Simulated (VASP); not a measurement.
A cell of KF (rock salt) near equilibrium:

```
CELL_PARAMETERS angstrom
      0.00000     2.71031     2.71031
      2.71031     0.00000     2.71031
      2.71031     2.71031     0.00000
ATOMIC_POSITIONS crystal
  K  0.00000 0.00000 0.00000
  F  0.50000 0.50000 0.50000
```

Level of theory: PBE GGA, VASP's PBE PAW potentials (set 64) (plane waves; VASP).

```
run               ΔE (meV/atom)    σxx    σyy    σzz  largest shear component, with its sign (GPa)  gap (eV)
----------------  -------------  -----  -----  -----  --------------------------------------------  --------
as it is                    0.0  -0.02  -0.02  -0.02                                          0.00      5.95
after one change            0.5   0.37   0.37   0.12                                          0.00      6.00
```
ΔE is taken at a fixed cutoff, so the plane-wave basis changes with the cell; for so small an energy this error is as large as the elastic energy itself, and the stresses are the safer guide. Stress is in GPa, positive when the cell is compressed; gaps are those on the k-mesh, and 0.00 means metallic.

Task: Which change was made?
A) isotropic strain of +0.5 %
B) biaxial strain of +1.0 % in the xy plane
C) biaxial strain of -0.5 % in the xy plane
D) isotropic strain of +1.5 %

Result: C, biaxial strain of -0.5 % in the xy plane

The compound is KF in the rock salt structure.
